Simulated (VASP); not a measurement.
# LuAlN2 (CuAu-ordered zincblende type (invented)) (P-4m2) in VASP: further runs

The runs below take LuAlN2 (CuAu-ordered zincblende type (invented)) through single point, relaxation of cell and atoms, relaxation of the atoms, with PBE.

Program: VASP 6.6.1. These are calculated values, not measurements. Logs are shortened: lines on timing, memory, paths and dates and some standing lists are left out, and cuts for length are marked.

**1. The cell of the first run**

It takes space group P-4m2 (No. 115, tetragonal). Conventional cell: a = 3.383 Å, b = 3.383 Å, c = 4.772 Å, α = 90.00°, β = 90.00°, γ = 90.00°. Within 2.6 Å of Al (site symmetry -4m2) lie 4 N at 1.97 Å. Lu (site symmetry -4m2) has 4 N at 2.18 Å within 2.9 Å. N (site symmetry 2mm) has 2 Al at 1.97 Å and 2 Lu at 2.18 Å within 2.6 Å.

**2. Single point, PBE**

The input, INCAR:

```
PREC = Accurate
ENCUT = 520
EDIFF = 1E-7
ISMEAR = 0
SIGMA = 0.1
LREAL = False
LASPH = True
NELM = 60
ALGO = Normal
ISIF = 2
LWAVE = False
LCHARG = False
GGA = PE
NBANDS = 27
```

The input, KPOINTS:

```
regular mesh
0
Gamma
  6 6 4
```

The input, POSCAR:

```
LuAlN2
1.0
    3.3834123881      0.0000000000      0.0000000000
    0.0000000000      3.3834123881      0.0000000000
    0.0000000000      0.0000000000      4.7724889317
Al Lu N
1 1 2
Direct
    0.0000000000      0.0000000000      0.0000000000
    0.5000000000      0.5000000000      0.5000000000
    0.0000000000      0.5000000000      0.2116192995
    0.5000000000      0.0000000000      0.7883807005
```

Potentials or basis: VASP PAW PBE potentials, release 64 (Al, Lu, N).

On the command line:

```console
cat potpaw_PBE.64/Al/POTCAR potpaw_PBE.64/Lu/POTCAR potpaw_PBE.64/N/POTCAR > POTCAR
mpirun -np 1 vasp_std > vasp.out
```

OUTCAR:

```text
PREC = Accurate
   ENCUT = 520
   EDIFF = 1E-7
   ISMEAR = 0
   LREAL = False
   LASPH = True
   NELM = 60
   ISIF = 2
   GGA = PE

 ion  position               nearest neighbor table
   1  0.000  0.000  0.000-   3 1.97   4 1.97   3 1.97   4 1.97   2 3.38   2 3.38   2 3.38   2 3.38
                             2 3.38   2 3.38   2 3.38   2 3.38
   2  0.500  0.500  0.500-   3 2.18   4 2.18   4 2.18   3 2.18   1 3.38   1 3.38   1 3.38   1 3.38
                             1 3.38   1 3.38   1 3.38   1 3.38
   3  0.000  0.500  0.212-   1 1.97   1 1.97   2 2.18   2 2.18
   4  0.500  0.000  0.788-   1 1.97   1 1.97   2 2.18   2 2.18

  LATTYP: Found a simple tetragonal cell.
 ALAT       =     3.3834123881
 C/A-ratio  =     1.4105549026

  Lattice vectors:

 A1 = (   3.3834123881,   0.0000000000,   0.0000000000)
 A2 = (   0.0000000000,   3.3834123881,   0.0000000000)
 A3 = (   0.0000000000,   0.0000000000,   4.7724889317)

Analysis of symmetry for initial positions (statically):
=====================================================================
 Subroutine PRICEL returns:
 Original cell was already a primitive cell.

 Routine SETGRP: Setting up the symmetry group for a
 simple tetragonal supercell.

 Subroutine GETGRP returns: Found  8 space group operations
 (whereof  8 operations were pure point group operations)
 out of a pool of 16 trial point group operations.

The static configuration has the point symmetry D_2d.

Analysis of symmetry for dynamics (positions and initial velocities):
=====================================================================
 Subroutine PRICEL returns:
 Original cell was already a primitive cell.

 Routine SETGRP: Setting up the symmetry group for a
 simple tetragonal supercell.

 Subroutine GETGRP returns: Found  8 space group operations
 (whereof  8 operations were pure point group operations)
 out of a pool of 16 trial point group operations.

The dynamic configuration has the point symmetry D_2d.

 Subroutine INISYM returns: Found  8 space group operations
 (whereof  8 operations are pure point group operations),
 and found     1 'primitive' translations

----------------------------------------------------------------------------------------

                                     Primitive cell

  volume of cell :      54.6330

  direct lattice vectors                    reciprocal lattice vectors
     3.383412388  0.000000000  0.000000000     0.295559596  0.000000000  0.000000000
     0.000000000  3.383412388  0.000000000     0.000000000  0.295559596  0.000000000
     0.000000000  0.000000000  4.772488932     0.000000000  0.000000000  0.209534273

  length of vectors
     3.383412388  3.383412388  4.772488932     0.295559596  0.295559596  0.209534273

  position of ions in fractional coordinates (direct lattice)
     0.000000000  0.000000000  0.000000000
     0.500000000  0.500000000  0.500000000
     0.000000000  0.500000000  0.211619300
     0.500000000  0.000000000  0.788380700

  ion indices of the primitive-cell ions
   primitive index   ion index
                 1           1
                 2           2
                 3           3
                 4           4

----------------------------------------------------------------------------------------

 KPOINTS: regular mesh

Automatic generation of k-mesh.
 Grid dimensions read from file:
 generate k-points for:    6    6    4

 Generating k-lattice:

  Cartesian coordinates                     Fractional coordinates (reciprocal lattice)
     0.049259933  0.000000000  0.000000000     0.166666667  0.000000000  0.000000000
     0.000000000  0.049259933  0.000000000     0.000000000  0.166666667  0.000000000
     0.000000000  0.000000000  0.052383568     0.000000000  0.000000000  0.250000000

  Length of vectors
     0.049259933  0.049259933  0.052383568

  Shift w.r.t. Gamma in fractional coordinates (k-lattice)
     0.000000000  0.000000000  0.000000000

 Subroutine IBZKPT returns following result:
 ===========================================

 Found     30 irreducible k-points:

 Following reciprocal coordinates:
            Coordinates               Weight
  0.000000  0.000000  0.000000      1.000000
  0.166667  0.000000  0.000000      4.000000
  0.333333  0.000000  0.000000      4.000000
  0.500000  0.000000  0.000000      2.000000
  0.166667  0.166667  0.000000      4.000000
  0.333333  0.166667  0.000000      8.000000
[... 16 lines left out ...]
  0.333333  0.000000  0.500000      4.000000
  0.500000  0.000000  0.500000      2.000000
 [... further k-points ...]
   k-points           NKPTS =     30   k-points in BZ     NKDIM =     30   number of bands    NBANDS=     27
   number of dos      NEDOS =    301   number of ions     NIONS =      4
   total plane-waves  NPLWV =  28224
   dimension x,y,z NGX =    28 NGY =   28 NGZ =   36
   dimension x,y,z NGXF=    56 NGYF=   56 NGZF=   72
   ions per type =               1   1   2
   NGX,Y,Z   is equivalent  to a cutoff of  13.76, 13.76, 12.54 a.u.
   NGXF,Y,Z  is equivalent  to a cutoff of  27.52, 27.52, 25.08 a.u.
 SYSTEM =  unknown system
   PREC   = accura    normal or accurate (medium, high low for compatibility)
   ISTART =      0    job   : 0-new  1-cont  2-samecut
   ICHARG =      2    charge: 1-file 2-atom 10-const
   ISPIN  =      1    spin polarized calculation?
   LNONCOLLINEAR =      F non collinear calculations
   LSORBIT =      F    spin-orbit coupling
   LASPH  =      T    aspherical Exc in radial PAW
   ENCUT  =  520.0 eV  38.22 Ry    6.18 a.u.   6.29  6.29  8.87*2*pi/ulx,y,z
   NELM   =     60;   NELMIN=  2; NELMDL= -5     # of ELM steps
   EDIFF  = 0.1E-06   stopping-criterion for ELM
   LREAL  =      F    real-space projection
   EDIFFG = 0.1E-05   stopping-criterion for IOM
   NSW    =      0    number of steps for IOM
   IBRION =     -1    ionic relax: 0-MD 1-quasi-New 2-CG
   NFREE  =      0    steps in history (QN), initial steepest desc. (CG)
   ISIF   =      2    stress and relaxation
   ISYM   =      2    0-nonsym 1-usesym 2-fastsym
   POTIM  = 0.5000    time-step for ionic-motion
   TEBEG  =    0.0;   TEEND  =   0.0 temperature during run
   PSTRESS=    0.0 pullay stress
   NELECT =      38.0000    total number of electrons
   NUPDOWN=      -1.0000    fix difference up-down
   EMIN   =  10.00;   EMAX   =-10.00  energy-range for DOS
   EFERMI =   0.00;   METHOD = LEGACY
   ISMEAR =     0;   SIGMA  =   0.10  broadening in eV -4-tet -1-fermi 0-gaus
   EFERMI_NEDOS =   21; number of points for ismear=-14 and -15
   IALGO  =     38    algorithm
   IMIX   =      4    mixing-type and parameters
     AMIX     =   0.40;   BMIX     =  1.00
     AMIX_MAG =   1.60;   BMIX_MAG =  1.00
  volume/ion in A,a.u.               =      13.66        92.17
  Fermi-wavevector in a.u.,A,eV,Ry     =   1.450500  2.741048 28.625985  2.103951
  Thomas-Fermi vector in A             =   2.568105
   LORBIT       =      0    0 simple, 1 ext, 2 COOP (PROOUT), +10 PAW based schemes
   GGA     = PE    functional components
   LHFCALC =     F    Hartree Fock is set to
   AEXX    =    0.0000 exact exchange contribution
   IVDW    =     0    specifies the selected vdW correction
   LEPSILON=     F    determine dielectric tensor
   LRPA    =     F    only Hartree local field effects (RPA)
 non-spin polarized calculation
 Gauss-broadening in eV      SIGMA  =   0.10
  energy-cutoff  :      520.00
  volume of cell :       54.63
 maximum number of plane-waves:      1508
 NGX is ok and might be reduce to    28
   NGX = 13   NGY = 13   NGZ = 17

 number of electron      38.0000009 magnetization

 Free energy of the ion-electron system (eV)
  ---------------------------------------------------
  ext. energy  EPLUGINS =         0.00000000
  ---------------------------------------------------
  free energy    TOTEN  =       -29.99779271 eV

  energy without entropy =      -29.99779271  energy(sigma->0) =      -29.99779271

 E-fermi :   4.3420     XC(G=0): -10.9661

 val. band max:        3.7906980072   @ k =   0.5000   0.5000   0.0000
 cond. band min:       5.2507456490   @ k =   0.0000   0.0000   0.0000
 fundamental gap:      1.4600476418
 Fermi energy:         4.3419541356

 k-point     1 :       0.0000    0.0000    0.0000
  band No.  band energies     occupation
      1     -50.3392      2.00000
      2     -21.1726      2.00000
      3     -21.0530      2.00000
      4     -21.0530      2.00000
      5     -10.4605      2.00000
      6      -8.3037      2.00000
[... 19 lines left out ...]
     26      13.0126      0.00000
     27      13.7687      0.00000

 k-point     2 :       0.1667    0.0000    0.0000
  band No.  band energies     occupation
      1     -50.3353      2.00000
      2     -21.1994      2.00000
      3     -21.1256      2.00000
      4     -21.0446      2.00000
      5     -10.2346      2.00000
      6      -8.3525      2.00000
[... 19 lines left out ...]
     26      12.9748      0.00000
     27      14.1265      0.00000

 k-point     3 :       0.3333    0.0000    0.0000
  band No.  band energies     occupation
      1     -50.3275      2.00000
      2     -21.4121      2.00000
      3     -21.1013      2.00000
      4     -21.0278      2.00000
      5      -9.6710      2.00000
      6      -8.5651      2.00000
[... 19 lines left out ...]
     26      12.8349      0.00000
     27      13.9310      0.00000

 k-point     4 :       0.5000    0.0000    0.0000
  band No.  band energies     occupation
      1     -50.3236      2.00000
      2     -21.5206      2.00000
      3     -21.0825      2.00000
      4     -21.0193      2.00000
      5      -9.0633      2.00000
      6      -8.9968      2.00000
[... 19 lines left out ...]
     26      12.8993      0.00000
     27      13.9418      0.00000

 k-point     5 :       0.1667    0.1667    0.0000
  band No.  band energies     occupation
      1     -50.3314      2.00000
      2     -21.1958      2.00000
      3     -21.1704      2.00000
      4     -21.0920      2.00000
      5     -10.0221      2.00000
      6      -8.3774      2.00000
[... 19 lines left out ...]
     26      13.4399      0.00000
     27      13.7594      0.00000

 k-point     6 :       0.3333    0.1667    0.0000
  band No.  band energies     occupation
      1     -50.3236      2.00000
      2     -21.4001      2.00000
      3     -21.1611      2.00000
      4     -21.0643      2.00000
      5      -9.4975      2.00000
      6      -8.5283      2.00000
[... 444 lines left out ...]
      1     -50.3391      2.00000
      2     -21.1963      2.00000
      3     -21.0521      2.00000
      4     -21.0521      2.00000
      5      -9.6640      2.00000
      6      -9.1486      2.00000
[... 19 lines left out ...]
     26      12.8297      0.00000
     27      13.6195      0.00000

 k-point    22 :       0.1667    0.0000    0.5000
  band No.  band energies     occupation
      1     -50.3352      2.00000
      2     -21.2078      2.00000
      3     -21.1366      2.00000
      4     -21.0437      2.00000
      5      -9.5596      2.00000
      6      -9.0439      2.00000
[... 19 lines left out ...]
     26      12.8179      0.00000
     27      14.2041      0.00000

 k-point    23 :       0.3333    0.0000    0.5000
  band No.  band energies     occupation
      1     -50.3274      2.00000
      2     -21.4087      2.00000
      3     -21.1178      2.00000
      4     -21.0270      2.00000
      5      -9.3139      2.00000
      6      -8.8860      2.00000
[... 19 lines left out ...]
     26      13.0886      0.00000
     27      13.3641      0.00000

 k-point    24 :       0.5000    0.0000    0.5000
  band No.  band energies     occupation
      1     -50.3235      2.00000
      2     -21.5160      2.00000
      3     -21.0971      2.00000
      4     -21.0186      2.00000
      5      -9.1519      2.00000
      6      -8.8538      2.00000
[... 19 lines left out ...]
     26      12.7593      0.00000
     27      13.6920      0.00000

 [... further k-points ...]
[... 5 lines left out ...]
  --------------------------------------------------------------------------------------
  -------------------------------------------------------------------------------------
  Total        0.0039200      0.0039200      0.0777905      0.0000000      0.0000000     -0.0000000
  in kB        0.1149582      0.1149582      2.2812995      0.0000000      0.0000000     -0.0000000
  external PRESSURE =       0.8370720 kB  Pullay stress =       0.0000000 kB

 VOLUME and BASIS-vectors are now :
 -----------------------------------------------------------------------------
  energy-cutoff  :      520.00
  volume of cell :       54.63
      direct lattice vectors                 reciprocal lattice vectors
     3.383412388  0.000000000  0.000000000     0.295559596  0.000000000  0.000000000
     0.000000000  3.383412388  0.000000000     0.000000000  0.295559596  0.000000000
     0.000000000  0.000000000  4.772488932     0.000000000  0.000000000  0.209534273

 POSITION                                       TOTAL-FORCE (eV/Angst)
 -----------------------------------------------------------------------------------
      0.00000      0.00000      0.00000         0.000000     -0.000000      0.000000
      1.69171      1.69171      2.38624         0.000000     -0.000000      0.000000
      0.00000      1.69171      1.00995        -0.000000      0.000000     -0.075073
      1.69171      0.00000      3.76254         0.000000     -0.000000      0.075073
 -----------------------------------------------------------------------------------
    total drift:                                0.000000      0.000000      0.000000

  FREE ENERGIE OF THE ION-ELECTRON SYSTEM (eV)
  ---------------------------------------------------
  free  energy   TOTEN  =       -29.9977927108 eV

  energy  without entropy=      -29.9977927108  energy(sigma->0) =      -29.99779271
```

Run time: 35 s. Hardware: 1 thread of AMD EPYC 9R45 (Zen 5), shared host; peak memory 0.18 GiB.

What came out:

| Quantity | Value |
| --- | --- |
| Free energy | -29.9978 eV |
| Pressure | 0.1 GPa |
| Largest force | 0.075 eV/Å |
| Band gap on the k mesh | 1.46 eV, indirect (least direct gap 2.69 eV) |

Forces on the atoms (eV/Å):
```
Al   0.000  0.000  0.000
Lu   0.000  0.000  0.000
N    0.000  0.000 -0.075
N    0.000  0.000  0.075
```

Stress tensor (GPa, compression positive):
```
0.01 0.00 0.00
0.00 0.01 0.00
0.00 0.00 0.23
```

Levels at points of the mesh, in eV from the valence-band top:
```csv
k point,band 15,band 16,band 17,band 18,band 19,band 20,band 21,band 22,band 23,band 24
"(0.00, 0.00, 0.00)",-1.99,-1.99,-1.55,-1.23,-1.23,1.46,1.51,5.33,7.07,9.21
"(0.50, 0.00, 0.00)",-2.76,-1.97,-1.64,-1.44,-0.91,3.73,4.90,5.51,5.74,6.91
"(0.50, 0.50, 0.00)",-2.68,-2.20,-2.03,-2.03,0.00,2.97,3.19,3.19,8.08,9.01
"(0.00, 0.00, 0.50)",-2.78,-2.53,-2.53,-0.54,-0.54,3.78,3.91,4.23,6.61,7.14
"(0.50, 0.00, 0.50)",-2.84,-1.87,-1.27,-1.10,-1.06,3.88,5.02,5.48,6.05,6.85
"(0.50, 0.50, 0.50)",-2.79,-1.97,-1.67,-1.67,-1.46,2.93,2.93,4.45,7.67,8.37
```

Caveat: spin-orbit coupling is left out, which moves the levels of the heavy elements.

(Continued in part 2 of 2.)
